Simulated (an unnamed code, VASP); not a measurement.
## Cross-check of TeMoS between VASP and the unnamed code

One calculation is typed for both programs; each brings its own data sets. How far apart do they land? The cell is taken from a series of runs on this material, whose earlier steps may have relaxed, scaled, displaced or heated it; both programs get it as it stands.

Main program and level: unnamed code; plane waves, with VASP 6.6.1 beside it; PBEsol.

**1. Set-up**

The cell holds 3 atoms: 1 Mo, 1 S and 1 Te. Its edges and angles: a = 3.381 Å, b = 3.331 Å, c = 30.400 Å, α = 90.0°, β = 90.0°, γ = 120.5°. Vacuum lies along c.

**2. The unnamed code: zone-centre phonons, PBEsol, pair 1**

The unnamed code runs on its PAW soft_1 files.

Second derivatives magnify differences that forces hide, and they need a tight electronic threshold.

Contents of input.yaml:

```yaml
crystal:
  lattice:
    - [3.3806095359, 0.0, 0.0]
    - [-1.690304768, 2.8702879788, 0.0]
    - [0.0, 0.0, 30.4]
  atoms:
    - { symbol: Mo, position: [0.3323652874, 0.6647305748, 0.3325250748] }
    - { symbol: S, position: [0.6672036367, 0.3344072734, 0.3804569768] }
    - { symbol: Te, position: [0.6670977426, 0.3341954851, 0.27057058] }
  periodic: [true, true, false]
kpoints:
  mp_grid: { grid: [9, 9, 1] }
hamiltonian:
  xc: pbesol
  pseudopotentials: { kind: paw, paw: { folder: soft_1 }, xc_functional: pbe }
scf:
  occupations: { method: fixed }
output:
  eigenvalues: true
phonons:
  method: dfpt
```

Run with:

```
dft run input.yaml --threads 4 --pin off --max-ram 16384MiB --backend cpu --events-out ev --progress --plain --runs-dir out
```

Numbers of over 12 decimals in the logs are rounded to 6 here.

Output:

```text
zone centre: on kpoints.mp_grid the ground state, and the responses unless they are solved on pairs of k-points, stand on 25 of the mesh's 81 k-points, reduced under 2 symmetry operations, with k and −k counted as one. Each operation leaves every solved displacement unchanged or reverses it
Engine: dft, x86_64-unknown-linux-gnu
Pseudopotentials: kind: paw
Pseudopotential: Mo, paw, valence charge 14, recommended cutoff 420 eV (normal), soft_1/Mo.paw
Pseudopotential: S, paw, valence charge 6, recommended cutoff 420 eV (normal), soft_1/S.paw
Pseudopotential: Te, paw, valence charge 16, recommended cutoff 420 eV (normal), soft_1/Te.paw
Functional definition: PBEsol
  exchange = pbesol_x
  correlation = pbesol_c
Crystal: 3 atoms, lattice volume = 294.981 Å³
Basis set: ecut = 420 eV, 5833 PW (Γ), exchange–correlation on 48×48×432 points (8 copies of the dense FFT grid, shifted against one another)
Bands: 22, of which v1, the nominal top of the filled ones, is band 18 counted from 1 (17 counted from 0)
Symmetry: 2 space group operations
k-points: 25 of 81 (time reversal used)
Non-local potential: Mo, projectors of the file, l = 0: 3, l = 1: 2, l = 2: 2, l = 3: 1
Non-local potential: S, projectors of the file, l = 0: 2, l = 1: 2, l = 2: 1
Non-local potential: Te, projectors of the file, l = 0: 2, l = 1: 2, l = 2: 2, l = 3: 1
PAW form: soft (Blöchl's): semilocal exchange-correlation on the pseudo side does not see the compensation charge
PAW frozen core: Mo, regenerated for the run's functional, and the local potential with it (the file was generated under x = pbe(κ = 0.804, μ = 0.219515), c = pbe(β = 0.066725))
PAW frozen core: S, regenerated for the run's functional, and the local potential with it (the file was generated under x = pbe(κ = 0.804, μ = 0.219515), c = pbe(β = 0.066725))
PAW frozen core: Te, regenerated for the run's functional, and the local potential with it (the file was generated under x = pbe(κ = 0.804, μ = 0.219515), c = pbe(β = 0.066725))
PAW one-centre angular grid: Mo, 590 points (default); XC on 64 Gauss nodes
PAW one-centre angular grid: S, 110 points (default); XC on 64 Gauss nodes
PAW one-centre angular grid: Te, 590 points (default); XC on 64 Gauss nodes
Initial density: superposition of atomic densities (neutral atoms: chi_scale 0, normalization atom)
Initial wavefunctions: pseudopotential atomic-orbital guess
Functional: x = pbesol(κ = 0.804, μ = 0.123457), c = pbesol(β = 0.046)
SCF iter   1: F=—  HF=-12686.810279 eV  |F-HF|=—  |Δ(HF+E_count)|=         —  Δρ=3.16e-2  dr2=5.20e0  ethr=3.10e-3  ⟨swp⟩=7.8  Hψ=3389  notcnv=0  defer=45
preconditioner: auto → Resta (q_TF=auto, 1.922 Å⁻¹)  ε∞=2.3  [insulator: Δε(μ)=1.384 eV  Ē_g=8.072 eV  n_scr=18 (ndim 8)  ℏωp=9.2 eV  f_vac=0.752  ε∞_Penn≈2.3  vacuum switching on, ρ_ref=4.7e-3 e/Å³]
SCF iter   2: F=—  HF=-12686.294327 eV  |F-HF|=—  |Δ(HF+E_count)|=   5.16e-1  Δρ=2.16e-2  dr2=5.88e0  ethr=3.10e-3  ⟨swp⟩=4.9  Hψ=1730  notcnv=0  defer=48
SCF iter   3: F=—  HF=-12685.686441 eV  |F-HF|=—  |Δ(HF+E_count)|=   6.08e-1  Δρ=9.07e-3  dr2=4.20e-1  ethr=3.10e-3  ⟨swp⟩=4.7  Hψ=1360  notcnv=0  defer=46
SCF iter   4: F=—  HF=-12685.645636 eV  |F-HF|=—  |Δ(HF+E_count)|=   4.08e-2  Δρ=5.06e-3  dr2=2.83e-1  ethr=1.17e-3  ⟨swp⟩=4.1  Hψ=997  notcnv=0  defer=50
SCF iter   5: F=—  HF=-12685.619826 eV  |F-HF|=—  |Δ(HF+E_count)|=   2.58e-2  Δρ=2.05e-3  dr2=1.31e-2  ethr=7.86e-4  ⟨swp⟩=3.0  Hψ=813  notcnv=0  defer=49
SCF iter   6: F=—  HF=-12685.620874 eV  |F-HF|=—  |Δ(HF+E_count)|=   1.05e-3  Δρ=8.47e-4  dr2=2.60e-3  ethr=3.63e-5  ⟨swp⟩=3.7  Hψ=1277  notcnv=0  defer=50
SCF iter   7: F=—  HF=-12685.620826 eV  |F-HF|=—  |Δ(HF+E_count)|=   4.85e-5  Δρ=3.83e-4  dr2=7.08e-4  ethr=7.22e-6  ⟨swp⟩=3.2  Hψ=1143  notcnv=0  defer=50
SCF iter   8: F=—  HF=-12685.620716 eV  |F-HF|=—  |Δ(HF+E_count)|=   1.10e-4  Δρ=9.81e-5  dr2=4.88e-5  ethr=1.97e-6  ⟨swp⟩=3.2  Hψ=1027  notcnv=0  defer=50
SCF iter   9: F=—  HF=-12685.620720 eV  |F-HF|=—  |Δ(HF+E_count)|=   4.46e-6  Δρ=2.74e-5  dr2=3.84e-6  ethr=1.36e-7  ⟨swp⟩=3.3  Hψ=1155  notcnv=0  defer=50
SCF iter  10: F=—  HF=-12685.620724 eV  |F-HF|=—  |Δ(HF+E_count)|=   3.69e-6  Δρ=1.25e-5  dr2=5.96e-7  ethr=1.07e-8  ⟨swp⟩=2.8  Hψ=949  notcnv=0  defer=50
SCF iter  11: F=—  HF=-12685.620714 eV  |F-HF|=—  |Δ(HF+E_count)|=   9.96e-6  Δρ=2.04e-6  dr2=4.73e-8  ethr=1.65e-9  ⟨swp⟩=3.2  Hψ=1151  notcnv=0  defer=48
SCF iter  12: F=—  HF=-12685.620714 eV  |F-HF|=—  |Δ(HF+E_count)|=   9.09e-9  Δρ=9.02e-7  dr2=3.14e-9  ethr=1.31e-10  ⟨swp⟩=3.8  Hψ=1043  notcnv=0  defer=47
SCF iter  13: F=—  HF=-12685.620714 eV  |F-HF|=—  |Δ(HF+E_count)|=  3.98e-10  Δρ=5.06e-7  dr2=2.42e-9  ethr=8.71e-12  ⟨swp⟩=3.2  Hψ=1181  notcnv=0  defer=47
SCF iter  14: F=—  HF=-12685.620714 eV  |F-HF|=—  |Δ(HF+E_count)|=  2.86e-10  Δρ=1.68e-7  dr2=3.60e-10  ethr=6.71e-12  ⟨swp⟩=3.6  Hψ=1117  notcnv=0  defer=47
SCF iter  15: F=-12685.620714 eV  HF=-12685.620714 eV  |F-HF|=2.00e-11  |Δ(HF+E_count)|=  3.27e-11  Δρ=4.03e-8  dr2=5.82e-12  ethr=1.00e-12  ⟨swp⟩=20.3  Hψ=5836  notcnv=0
SCF 1 converged in 15 iterations: F = -12685.620714 eV  dr2 = 5.82e-12
  greatest PAW one-centre occupation: 0.999 electrons in one spin orbital (limit 2), on the Mo atom at site 0 (counted from 0), in its partial waves of l = 0
DFPT response loops at Γ: preconditioner auto → none (the input reference at scf.mixing.eps_inf says where Resta's filter doesn't serve); β = 0.50; Broyden in place of MSR1
SCF converged after 15 iterations
Free energy (F): -12685.620714 eV
Harris-Foulkes:  -12685.620714 eV  (|F-HF|=2.00e-11)
Internal energy: -12685.620714 eV  (E = F + TS)
E sigma→0 (E₀):  -12685.620714 eV
Fermi energy:    -5.150633 eV
--- Per-component energies (eV) ---
  E_band       = -975.783379
  E_kinetic    = 701.174430
  E_local      = -75563.284136  (includes V_loc(G=0)·N_el)
  E_nonlocal   = 254.275400
  E_hartree    = 37301.987726
  E_xc         = -384.880570
  E_vxc        = -403.878026  (∫ρ·V_xc dr)
  E_paw        = -8340.993778  (= ΣΔE_a)
  E_vpaw       = -568.046429  (= ΣTr[D̂ρ^β])
  E_aug_tail   = 0.000130  (compensation charges beyond the density's cutoff)
  E_ewald      = 33345.454023
  E_core_change = 0.646061  (= ΣΔE_core)
  E_smearing   = -0.000000  (= −TS)
  E_closure    = -0.000000  (closes the sum)
  Σ components = -12685.620714   (vs F -12685.620714, Δ=0.00e0)
--- Band table (eV; the first three rows and the last of 25) ---
  k-point 0: bands = [... 14 lower, -7.7297, -6.3487, -6.2042, -5.1506, -2.7007 (-2.7007°), -2.5953 (-2.5953°), -1.6784, -1.4761]
  k-point 1: bands = [... 14 lower, -7.6047, -6.5021, -6.4355, -5.2185, -2.8403, -2.6356, -2.4498, -1.8806]
  k-point 2: bands = [... 14 lower, -8.0191, -6.8987, -6.5984, -5.6752, -3.6603, -3.0157, -2.6730, -1.7684]
  k-point 24: bands = [... 14 lower, -8.4589, -7.8984, -6.8586, -5.8233, -3.9405, -3.4724, -2.5753, -1.5719]
  ° read free of the cell's end (the report's vacuum.weakly_bound_levels)
--- Phonons (Γ-DFPT): 9 representative perturbations + reference, on 25 of 81 k-points (Σ response iterations 40) ---
  k mesh reduced under 2 symmetry operations, with k and −k counted as one. Each operation leaves every solved displacement unchanged or reverses it
  ASR residual: 1.159e-4 → 0.000e0 eV/Å²; symmetrization residual: 1.865e-5 eV/Å²
  ASR residual per site (eV/Å²): 1.35e-5 5.94e-5 1.16e-4
  Γ frequencies (cm⁻¹): 0.00 0.00 0.00 161.46 162.26 231.90 330.23 334.30 411.97
  non-analytic LO–TO correction: not included (Born effective charges unavailable; polar crystals: no LO–TO splitting at Γ)
```

Run time: 28 s. Hardware: 4 threads of Intel Xeon 6975P-C (Granite Rapids), shared host; peak memory 1.1 GiB.

Reading the cycles: dr2 is the Hartree energy of the density residual (eV), the measure of convergence; HF is the Harris–Foulkes estimate of the energy, which meets the free energy F at convergence.

(Continued in part 2 of 3.)

[Lines on the potential files, build, host, timing and source positions are cut from VASP's logs without a mark.]

[Logs are printed without paths, hosts, clocks, repeated set-up lines and the standing remarks that a program may print on its own settings, such as how far it seeks lower states.]

[Hosts, paths, dates, database ids (printed as entryN), source tags and the programs' standing remarks are cut or masked in the printed files.]

[VASP runs that did not converge can be left out without a line of their own.]
